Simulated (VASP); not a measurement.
Data:

```
FeSi
1.0
    4.40456     0.00000     0.00000
    0.00000     4.40456     0.00000
    0.00000     0.00000     4.40456
Fe Si
4 4
Cartesian
  3.80000   2.80684   1.59772
  1.59772   3.80000   2.80684
  0.60456   0.60456   0.60456
  2.80684   1.59772   3.80000
  0.69986   1.50243   2.90214
  2.90214   0.69986   1.50243
  3.70471   3.70471   3.70471
  1.50243   2.90214   0.69986
```

Method: PBEsol GGA, VASP's PBE PAW potentials (set 64) (plane waves; VASP). Numerical set-up: 480 eV cut-off, 8×8×8 Γ-centred mesh, Gaussian smearing of 0.050 eV, potentials Fe Si.

Each row applies one change to this cell, which was relaxed at other settings and keeps the small stress of the first row; at a fixed cut-off the stress holds a Pulay part, so it need not integrate to ΔE exactly. Stress is in GPa, positive when the cell is compressed; gaps are those on the k-mesh, and 0.00 means metallic.

| change | ΔE (meV/atom) | σxx | σyy | σzz | largest shear component, with its sign (GPa) | largest force (eV/Å) | gap (eV) |
|---|---|---|---|---|---|---|---|
| none | 0.0 | 0.31 | 0.31 | 0.31 | 0.00 | 0.005 | 0.14 |
| uniaxial strain of +0.5 % along z with the ions relaxed | 0.2 | -0.42 | -0.42 | -1.75 | 0.00 | 0.003 | 0.13 |
| uniaxial strain of -0.5 % along z with the ions relaxed | 0.5 | 1.06 | 1.07 | 2.47 | 0.00 | 0.002 | 0.13 |
| uniaxial strain of +1.0 % along z with the ions relaxed | 1.2 | -1.12 | -1.11 | -3.71 | 0.00 | 0.004 | 0.12 |
| uniaxial strain of -1.0 % along z with the ions relaxed | 1.7 | 1.85 | 1.87 | 4.75 | 0.00 | 0.005 | 0.13 |
| uniaxial strain of +1.5 % along z with the ions relaxed | 2.7 | -1.83 | -1.80 | -5.59 | 0.00 | 0.004 | 0.12 |
| uniaxial strain of -1.5 % along z with the ions relaxed | 3.7 | 2.67 | 2.70 | 7.15 | 0.00 | 0.004 | 0.12 |
| uniaxial strain of +2.0 % along z with the ions relaxed | 4.9 | -2.56 | -2.49 | -7.39 | 0.00 | 0.003 | 0.11 |
| uniaxial strain of -2.0 % along z with the ions relaxed | 6.5 | 3.47 | 3.53 | 9.61 | 0.00 | 0.005 | 0.11 |
| uniaxial strain of +2.5 % along z with the ions relaxed | 7.6 | -3.24 | -3.14 | -9.10 | 0.00 | 0.003 | 0.10 |
| uniaxial strain of -2.5 % along z with the ions relaxed | 10.1 | 4.36 | 4.45 | 12.23 | 0.00 | 0.005 | 0.10 |
| uniaxial strain of +3.0 % along z with the ions relaxed | 10.9 | -3.89 | -3.75 | -10.71 | 0.00 | 0.004 | 0.09 |
| uniaxial strain of -3.0 % along z with the ions relaxed | 14.7 | 5.19 | 5.34 | 14.89 | 0.00 | 0.005 | 0.09 |

Failed runs are left out, and for metals the shear rows, which the mesh's noise covers.

The compound is FeSi in the B20 structure. The run is not spin-polarised, so no magnetic state was tried.
